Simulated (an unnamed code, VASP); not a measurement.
**BP in two plane-wave programs**

Wanted: the spread between two codes on one cell, functional and k mesh. The cell is taken from a series of runs on this material, whose earlier steps may have relaxed, scaled, displaced or heated it; both programs get it as it stands.

Method: plane waves, with VASP 6.6.1 beside it; HSE06, in the unnamed code.

## Step 1: The structure

The cell holds 2 atoms: 1 B and 1 P. Cell: a = 3.117 Å, b = 3.117 Å, c = 23.200 Å, α = 90.0°, β = 90.0°, γ = 120.0°. Vacuum lies along c.

## Step 2: unnamed code: single point, HSE06

The unnamed code runs on its PAW soft_1 files.

A single point takes one fixed geometry, so differences don't come from the geometry; what else differs is listed under the comparison.

input.yaml

```yaml
crystal:
  lattice:
    - [3.1170458207, 0.0, 0.0]
    - [-1.5585229103, 2.6994408655, 0.0]
    - [0.0, 0.0, 23.2]
  atoms:
    - { symbol: B, position: [0.3333333333, 0.6666666667, 0.5] }
    - { symbol: P, position: [0.6666666667, 0.3333333333, 0.5] }
  periodic: [true, true, false]
kpoints:
  mp_grid: { grid: [6, 6, 1] }
  band_path:
    path: [[0.0, 0.0, 0.0], [0.5, 0.0, 0.0], [0.3333333333, 0.3333333333, 0.0]]
    npoints: 1
hamiltonian:
  xc: hse06
  pseudopotentials: { kind: paw, paw: { folder: soft_1 } }
scf:
  occupations: { method: fixed }
  n_extra_bands: 4
output:
  eigenvalues: true
```

On the command line:

```console
dft run input.yaml --threads 4 --pin off --max-ram 17510MiB --backend cpu --events-out ev --progress --plain --runs-dir out
```

Numbers of over 12 decimals in the logs are rounded to 6 here.

Output:

```text
scf.n_extra_bands = 4 over 4 filled bands (N_el = 8.0): the run solves 8 bands
Engine: dft, aarch64-unknown-linux-gnu
Pseudopotentials: kind: paw
Pseudopotential: B, paw, valence charge 3, recommended cutoff 420 eV (normal), soft_1/B.paw
Pseudopotential: P, paw, valence charge 5, recommended cutoff 420 eV (normal), soft_1/P.paw
Functional definition: HSE06
  parameter a = 0.25
  parameter omega = 0.11/bohr
  exchange = pbe_x - a*pbe_x_sr(omega) + a*exact_x_sr(omega)
  correlation = pbe_c
davidson cushion auto → on  (no smearing: the cushion is to keep the highest requested band from converging to the state above it; pin scf.eigensolver.cushion to override)
Crystal: 2 atoms, lattice volume = 195.211 Å³
Basis set: ecut = 420 eV, 3761 PW (Γ)
Bands: 8, of which v1, the nominal top of the filled ones, is band 4 counted from 1 (3 counted from 0)
Symmetry: 12 space group operations
Space group: P-6m2 (ITA 187), of the structure as read, at distance tolerance 5.8e-5 Å
k-points: 7 of 36 (time reversal used)
Non-local potential: B, projectors of the file, l = 0: 2, l = 1: 2, l = 2: 1
Non-local potential: P, projectors of the file, l = 0: 2, l = 1: 2, l = 2: 1
PAW form: soft (Blöchl's): semilocal exchange-correlation on the pseudo side does not see the compensation charge
PAW frozen core: B, regenerated for the run's functional, and the local potential with it (the file was generated under x = pbe(κ = 0.804, μ = 0.219515), c = pbe(β = 0.066725))
PAW frozen core: P, regenerated for the run's functional, and the local potential with it (the file was generated under x = pbe(κ = 0.804, μ = 0.219515), c = pbe(β = 0.066725))
PAW one-centre angular grid: B, 110 points (default); XC on 64 Gauss nodes
PAW one-centre angular grid: P, 110 points (default); XC on 64 Gauss nodes
Initial density: superposition of atomic densities (neutral atoms: chi_scale 0, normalization atom)
Initial wavefunctions: pseudopotential atomic-orbital guess
Functional: x = pbe(κ = 0.804, μ = 0.219515), c = pbe(β = 0.066725), warm-up for x = pbe(κ = 0.804, μ = 0.219515) + 0.25 (exact − pbe) at short range (hse, ω = 0.207870 Å⁻¹), c = pbe(β = 0.066725); HSE06 as pw.x's `hse` composes it (authors' and Libxc's form: `xc: wpbeh`)
iter 1 solved again at ethr=4.27e-2 eV; its pass at ethr=1.00e-1 eV (dr2=3.41e0 eV) is discarded
SCF iter   1: F=—  HF=-912.673812 eV  |F-HF|=—  |Δ(HF+E_count)|=         —  Δρ=3.74e-2  dr2=3.46e0  ethr=4.27e-2  ⟨swp⟩=2.0  Hψ=392  notcnv=0
preconditioner: auto → none  [insulator: Δε(μ)=0.246 eV  Ē_g=12.609 eV  n_scr=10 (ndim 8)  ℏωp=7.5 eV  f_vac=0.767]
SCF iter   2: F=—  HF=-911.674305 eV  |F-HF|=—  |Δ(HF+E_count)|=    1.00e0  Δρ=1.46e-2  dr2=3.93e-1  ethr=4.27e-2  ⟨swp⟩=4.0  Hψ=166  notcnv=0  defer=5
iter 3 solved again at ethr=4.87e-4 eV; its pass at ethr=4.91e-3 eV (dr2=3.89e-2 eV) is discarded
SCF iter   3: F=—  HF=-911.567561 eV  |F-HF|=—  |Δ(HF+E_count)|=   1.07e-1  Δρ=5.93e-3  dr2=3.75e-2  ethr=4.87e-4  ⟨swp⟩=4.3  Hψ=331  notcnv=0  defer=8
SCF iter   4: F=—  HF=-911.562154 eV  |F-HF|=—  |Δ(HF+E_count)|=   5.41e-3  Δρ=1.45e-3  dr2=2.22e-3  ethr=4.68e-4  ⟨swp⟩=3.6  Hψ=152  notcnv=0  defer=5
SCF iter   5: F=-911.562118 eV  HF=-911.562130 eV  |F-HF|=1.14e-5  |Δ(HF+E_count)|=   2.40e-5  Δρ=1.22e-4  dr2=2.78e-5  ethr=2.78e-5  ⟨swp⟩=4.1  Hψ=185  notcnv=0  defer=6
SCF 1 stopped early in 5 iterations: F = -911.562118 eV  dr2 = 2.78e-5
  greatest PAW one-centre occupation: 0.774 electrons in one spin orbital (limit 2), on the P atom at site 1 (counted from 0), in its partial waves of l = 0
Initial density: handed on by an earlier stage of this run
Initial wavefunctions: those handed on with the density
Functional: x = pbe(κ = 0.804, μ = 0.219515) + 0.25 (exact − pbe) at short range (hse, ω = 0.207870 Å⁻¹), c = pbe(β = 0.066725); HSE06 as pw.x's `hse` composes it (authors' and Libxc's form: `xc: wpbeh`)
Exchange kernel: α = 0.2500, screened, ω = 0.2079 Å⁻¹, Wigner–Seitz truncation, v(0) = 1043.8572 eV·Å³, q-mesh 6×6×1, nearest image of the exchange supercell L = 18.70 Å, pair-density grid 15×15×100, without the augmentation charges, whose exchange is taken in its separable form by FFT convolution over the k-point mesh (sized by the pseudopotential files, 20×20×160 at the most)
Frozen-core exchange: fock
SCF iter   1: F=—  HF=-912.155293 eV  |F-HF|=—  |Δ(HF+E_count)|=         —  Δρ=1.85e-3  dr2=6.16e-3  ethr=3.47e-6  ⟨swp⟩=11.3  Hψ=409  notcnv=1
preconditioner: auto → none  [insulator: Δε(μ)=1.201 eV  Ē_g=12.962 eV  n_scr=10 (ndim 8)  ℏωp=7.5 eV  f_vac=0.786]
SCF iter   2: F=—  HF=-912.153217 eV  |F-HF|=—  |Δ(HF+E_count)|=   2.08e-3  Δρ=5.37e-4  dr2=9.88e-4  ethr=3.47e-6  ⟨swp⟩=4.1  Hψ=233  notcnv=0
SCF iter   3: F=—  HF=-912.155476 eV  |F-HF|=—  |Δ(HF+E_count)|=   2.26e-3  Δρ=2.32e-4  dr2=1.12e-4  ethr=3.47e-6  ⟨swp⟩=4.1  Hψ=217  notcnv=0
SCF iter   4: F=—  HF=-912.155450 eV  |F-HF|=—  |Δ(HF+E_count)|=   2.60e-5  Δρ=8.51e-5  dr2=2.86e-5  ethr=1.08e-6  ⟨swp⟩=3.0  Hψ=194  notcnv=0
SCF iter   5: F=—  HF=-912.155513 eV  |F-HF|=—  |Δ(HF+E_count)|=   6.28e-5  Δρ=4.74e-5  dr2=3.26e-6  ethr=2.46e-7  ⟨swp⟩=4.1  Hψ=194  notcnv=0
SCF iter   6: F=-912.155512 eV  HF=-912.155512 eV  |F-HF|=9.67e-8  |Δ(HF+E_count)|=   7.54e-7  Δρ=1.17e-5  dr2=8.84e-7  ethr=3.19e-8  ⟨swp⟩=2.7  Hψ=147  notcnv=0  defer=1
SCF 2 stopped early in 6 iterations: F = -912.155512 eV  dr2 = 8.84e-7
  greatest PAW one-centre occupation: 0.770 electrons in one spin orbital (limit 2), on the P atom at site 1 (counted from 0), in its partial waves of l = 0
hybrid outer 1: dexx = +3.020e-3 eV, tail = 3.23e-6 eV
Exchange kernel: α = 0.2500, screened, ω = 0.2079 Å⁻¹, Wigner–Seitz truncation, v(0) = 1043.8572 eV·Å³, q-mesh 6×6×1, nearest image of the exchange supercell L = 18.70 Å, pair-density grid 15×15×100, without the augmentation charges, whose exchange is taken in its separable form by FFT convolution over the k-point mesh (sized by the pseudopotential files, 20×20×160 at the most)
Frozen-core exchange: fock
SCF iter   1: F=—  HF=-912.155466 eV  |F-HF|=—  |Δ(HF+E_count)|=         —  Δρ=1.00e-5  dr2=2.33e-7  ethr=2.02e-7  ⟨swp⟩=2.7  Hψ=145  notcnv=0
preconditioner: auto → none  [insulator: Δε(μ)=1.205 eV  Ē_g=13.015 eV  n_scr=10 (ndim 8)  ℏωp=7.5 eV  f_vac=0.786]
iter 2 solved again at ethr=1.03e-10 eV; its pass at ethr=2.53e-9 eV (dr2=8.25e-9 eV) is discarded
SCF iter   2: F=-912.155466 eV  HF=-912.155466 eV  |F-HF|=2.55e-9  |Δ(HF+E_count)|=   5.59e-8  Δρ=2.90e-6  dr2=1.30e-8  ethr=1.03e-10  ⟨swp⟩=3.6  Hψ=378  notcnv=0
SCF 3 converged in 2 iterations: F = -912.155466 eV  dr2 = 1.30e-8
hybrid outer 2: dexx = +3.958e-8 eV, tail = 2.74e-8 eV, Δε = 6.26e-4 eV (about 7.34e-5 eV left of the loop's levels)
NSCF: frozen V_eff on 3 k-points
hybrid SCF converged: 2 outer / 8 inner (+5 warm-up), last move |dexx| = 3.96e-8 eV, tail = 2.74e-8 eV
Stability not checked: this state was not tested for a lower state beside it, because the functional holds exact exchange (a hybrid, or Hartree-Fock), whose exchange loop this test does not read (fock_operator; see scf.lower_state_search)
Free energy (F): -912.155466 eV
Frozen-core exchange: fock
Harris-Foulkes:  -912.155466 eV  (|F-HF|=2.55e-9)
Internal energy: -912.155466 eV  (E = F + TS)
E sigma→0 (E₀):  -912.155466 eV
Fermi energy:    -5.249145 eV
--- Per-component energies (eV) ---
  E_band       = -98.819409
  E_kinetic    = 121.278109
  E_local      = -3635.341770  (includes V_loc(G=0)·N_el)
  E_nonlocal   = 40.549653
  E_hartree    = 1746.900006
  E_xc         = -86.287767
  E_vxc        = -81.266274  (∫ρ·V_xc dr)
  E_exx        = -13.624591  (= α·E_x^exact, valence–valence)
  E_paw        = -643.464443  (= ΣΔE_a)
  E_vpaw       = -10.589841  (= ΣTr[D̂ρ^β])
  E_aug_tail   = 0.000005  (compensation charges beyond the density's cutoff)
  E_ewald      = 1557.923541
  E_core_change = -0.088209  (= ΣΔE_core)
  E_smearing   = -0.000000  (= −TS)
  E_closure    = -0.000000  (closes the sum)
  Σ components = -912.155466   (vs F -912.155466, Δ=-1.14e-13)
--- Band table (eV; the first three rows and the last of 7) ---
  k-point 0: bands = ["-21.1815", "-10.4768", "-7.3355", "-7.3355", "-1.2290", "-0.1596", "0.5025", "0.5025"]
  k-point 1: bands = ["-20.6844", "-9.9124", "-9.3311", "-8.1252", "-0.7107", "-0.1000", "0.4052", "1.0863"]
  k-point 2: bands = ["-19.2570", "-12.8316", "-9.2399", "-8.2810", "-1.0736", "-0.8629", "1.0251", "2.1116"]
  k-point 6: bands = ["-16.9498", "-14.5717", "-12.8289", "-5.2491", "-4.0432", "1.6958", "3.3245", "4.2801"]
  the weakly bound empty levels are not read free of the cell's end (exact_exchange)
```

The job ended after 26 s (4 threads of Arm Neoverse N1, shared host; peak memory 0.82 GiB).

## Step 3: VASP: single point, HSE06

The same cell, functional and mesh now go to VASP, with its own data sets.

Lines of VASP's logs that name or quote its potential files are left out.

The run reads the wave functions of an earlier VASP run, which isn't shown here.

INCAR

```
SYSTEM = BP
PREC = Accurate
ENCUT = 420
EDIFF = 1E-06
NELM = 100
ISMEAR = 0
SIGMA = 0.01
LREAL = .FALSE.
ALGO = Normal
LHFCALC = .TRUE.
AEXX = 0.25
GGA = PE
HFSCREEN = 0.208
LASPH = .TRUE.
NBANDS = 10
PRECFOCK = Fast
LORBIT = 11
LWAVE = .FALSE.
LCHARG = .FALSE.
KPAR = 4
ISIF = 2
LDIPOL = .TRUE.
IDIPOL = 3
DIPOL = 0.5 0.5 0.5
LVHAR = .TRUE.
```

POSCAR

```
BP
1.0
    3.1170458207      0.0000000000      0.0000000000
   -1.5585229103      2.6994408655      0.0000000000
    0.0000000000      0.0000000000     23.2000000000
B P
1 1
Direct
    0.3333333333      0.6666666667      0.5000000000
    0.6666666667      0.3333333333      0.5000000000
```

KPOINTS

```
Automatic mesh
0
Gamma
6 6 1
0 0 0
```

The projector-augmented-wave data sets are B and P (PBE family, release 64).

On the command line:

```console
mpirun -np 4 vasp_std
```

Output:

```text
[banner, memory and clock lines left out]
running    4 mpi-ranks, on    1 nodes
 distrk:  each k-point on    1 cores,    4 groups
 distr:  one band on    1 cores,    1 groups

 POSCAR found type information on POSCAR B P
 POSCAR found :  2 types and       2 ions
 LDA part: xc-table for (Slater+PW92), standard interpolation
 found WAVECAR, reading the header
 POSCAR, INCAR and KPOINTS ok, starting setup
 FFT: planning ... GRIDC
 FFT: planning ... GRID_SOFT
 FFT: planning ... GRID
 reading WAVECAR
 the WAVECAR file was read successfully
 initial charge from wavefunction
 entering main loop
       N       E                     dE             d eps       ncg     rms          rms(c)
DAV:   1    -0.138674307000E+02   -0.13867E+02   -0.24555E-01   166   0.330E+00    0.169E+00
DAV:   2    -0.138689792655E+02   -0.15486E-02   -0.74713E-03   150   0.513E-01    0.117E+00
DAV:   3    -0.138683988205E+02    0.58044E-03   -0.97199E-04   178   0.174E-01    0.709E-01
DAV:   4    -0.138682501521E+02    0.14867E-03   -0.29954E-04   176   0.884E-02    0.416E-01
DAV:   5    -0.138682021700E+02    0.47982E-04   -0.40707E-05   224   0.348E-02    0.238E-01
DAV:   6    -0.138681833228E+02    0.18847E-04   -0.81975E-06   180   0.164E-02    0.135E-01
DAV:   7    -0.138681790079E+02    0.43149E-05   -0.42127E-06   156   0.110E-02    0.739E-02
DAV:   8    -0.138681800564E+02   -0.10485E-05   -0.14550E-06   162   0.660E-03    0.400E-02
DAV:   9    -0.138681824848E+02   -0.24283E-05   -0.57173E-07   168   0.407E-03    0.217E-02
DAV:  10    -0.138681856835E+02   -0.31988E-05   -0.32496E-07   158   0.279E-03    0.120E-02
DAV:  11    -0.138681883465E+02   -0.26630E-05   -0.19514E-07   172   0.203E-03    0.641E-03
DAV:  12    -0.138681909458E+02   -0.25993E-05   -0.13339E-07   156   0.147E-03    0.358E-03
DAV:  13    -0.138681930247E+02   -0.20789E-05   -0.92316E-08   170   0.114E-03    0.204E-03
DAV:  14    -0.138681947860E+02   -0.17613E-05   -0.69426E-08   156   0.938E-04    0.128E-03
DAV:  15    -0.138681962598E+02   -0.14738E-05   -0.53929E-08   160   0.794E-04    0.906E-04
DAV:  16    -0.138681974131E+02   -0.11533E-05   -0.40197E-08   158   0.671E-04    0.740E-04
DAV:  17    -0.138681984041E+02   -0.99102E-06   -0.32768E-08   164   0.593E-04
   1 F= -.13868198E+02 E0= -.13868198E+02  d E =-.322240E-14
```

OUTCAR, selected parts (step 3):

```text
ion  position               nearest neighbor table
   1  0.333  0.667  0.500-   2 1.80   2 1.80   2 1.80
   2  0.667  0.333  0.500-   1 1.80   1 1.80   1 1.80

  LATTYP: Found a hexagonal cell.
 ALAT       =     3.1170458207
 C/A-ratio  =     7.4429448056

 Subroutine GETGRP returns: Found 12 space group operations
 (whereof 12 operations were pure point group operations)

The static configuration has the point symmetry D_3h.

 Found      7 irreducible k-points:

   k-points           NKPTS =      7   k-points in BZ     NKDIM =     36   number of bands    NBANDS=     10

   dimension x,y,z NGX =    24 NGY =   24 NGZ =  160
   dimension x,y,z NGXF=    48 NGYF=   48 NGZF=  320

   ENCUT  =  420.0 eV  30.87 Ry    5.56 a.u.   5.21  5.21 38.77*2*pi/ulx,y,z

   NELECT =       8.0000    total number of electrons

 k-points in reciprocal lattice and weights: Automatic mesh
   0.00000000  0.00000000  0.00000000       0.028
   0.16666667  0.00000000  0.00000000       0.167
   0.33333333  0.00000000  0.00000000       0.167
   0.50000000 -0.00000000  0.00000000       0.083
   0.16666667  0.16666667  0.00000000       0.167
   0.33333333  0.16666667  0.00000000       0.333
   0.33333333  0.33333333  0.00000000       0.056

  exchange ACFDT corr.  =         0.00000000  see jH, gK, PRB 81, 115126

 dipolmoment           0.000000      0.000000     -0.000000 electrons x Angstroem

 average (electrostatic) potential at core
       1 -32.8190       2 -88.3679

 E-fermi :  -3.7557

 k-point     1 :       0.0000    0.0000    0.0000
  band No.  band energies     occupation
      1     -19.7291      2.00000
      2      -9.0229      2.00000
      3      -5.8718      2.00000
      4      -5.8718      2.00000
      5       0.2429      0.00000
      6       1.3521      0.00000
      7       1.5757      0.00000
      8       1.9608      0.00000
      9       1.9608      0.00000
    ...

 k-point     2 :       0.1667    0.0000    0.0000
  band No.  band energies     occupation
      1     -19.2315      2.00000
      2      -8.4593      2.00000
      3      -7.8695      2.00000
      4      -6.6611      2.00000
      5       0.7586      0.00000
      6       1.3604      0.00000
      7       1.9166      0.00000
      8       2.1515      0.00000
      9       2.8475      0.00000
    ...

 k-point     3 :       0.3333    0.0000    0.0000
  band No.  band energies     occupation
      1     -17.8032      2.00000
      2     -11.3704      2.00000
      3      -7.7738      2.00000
      4      -6.8298      2.00000
      5       0.3807      0.00000
      6       0.5900      0.00000
      7       2.4980      0.00000
      8       3.6219      0.00000
      9       3.8670      0.00000
    ...

  Total        2.9535477      2.9535477     -0.0110545      0.0000000      0.0000000      0.0000000
  in kB       24.2409474     24.2409474     -0.0907286      0.0000000      0.0000000      0.0000000
  external PRESSURE =      16.1303887 kB  Pullay stress =       0.0000000 kB

  energy-cutoff  :      420.00
  volume of cell :      195.21
      direct lattice vectors                 reciprocal lattice vectors
     3.117045821  0.000000000  0.000000000     0.320816586  0.185223543  0.000000000
    -1.558522910  2.699440866  0.000000000     0.000000000  0.370447085  0.000000000
     0.000000000  0.000000000 23.200000000     0.000000000  0.000000000  0.043103448

 POSITION                                       TOTAL-FORCE (eV/Angst)
 -----------------------------------------------------------------------------------
     -0.00000      1.79963     11.60000         0.000000      0.000000      0.000000
      1.55852      0.89981     11.60000         0.000000      0.000000      0.000000
 -----------------------------------------------------------------------------------
    total drift:                               -0.000000      0.000000     -0.000000

  FREE ENERGIE OF THE ION-ELECTRON SYSTEM (eV)
  ---------------------------------------------------
  free  energy   TOTEN  =       -13.8681984041 eV

  energy  without entropy=      -13.8681984041  energy(sigma->0) =      -13.86819840

 vacuum level on the upper side and lower side of the slab         1.439         1.439

 total charge
# of ion       s       p       d       tot
------------------------------------------
    1        0.729   1.343   0.000   2.072
    2        0.996   1.702   0.000   2.698
--------------------------------------------------
tot          1.725   3.045   0.000   4.770

[... 3 further parts left out ...]
```

The k-mesh is coarse for exact exchange; levels may shift by about 0.1 eV on a finer one.

## Step 4: Comparison

Known differences besides the potentials themselves: exact exchange at q = 0 is treated differently, which shows on coarse meshes; VASP keeps PBE cores, the unnamed code makes them for the functional; fixed occupations in the unnamed code, narrow Gaussian smearing in VASP; the unnamed code cuts the interaction across the vacuum, VASP repeats the sheet with a dipole correction (LDIPOL); VASP takes a coarser grid for exact exchange (PRECFOCK = Fast). Total energies have different zeros and are not compared.

The two programs side by side:

| quantity | unnamed code | VASP | difference |
| --- | --- | --- | --- |
| gap on the k mesh (eV) | 1.206 | 1.220 | -0.014 |

A gap on the mesh is an upper bound, since the band edges may lie between its points. Where the cell holds vacuum, a pressure given here is an average over it and none of the material.

## Step 5: What came out

| Property | Result |
| --- | --- |
| difference in gap on the k mesh (single point, HSE06) | -0.014 eV |

**Reading.** The difference in gap on the k mesh is -0.014 eV (single point, HSE06), within the 0.08 eV picked in this series as the mark of a large difference. Such differences can come from data sets, numerical settings and the points named under the comparisons, not from the functional's error against experiment.

[Lines on the potential files, build, host, timing and source positions are cut from VASP's logs without a mark.]

[Logs are printed without paths, hosts, clocks, repeated set-up lines and the standing remarks that a program may print on its own settings, such as how far it seeks lower states.]

[Hosts, paths, dates, database ids (printed as entryN), source tags and the programs' standing remarks are cut or masked in the printed files.]

[VASP runs that did not converge can be left out without a line of their own.]
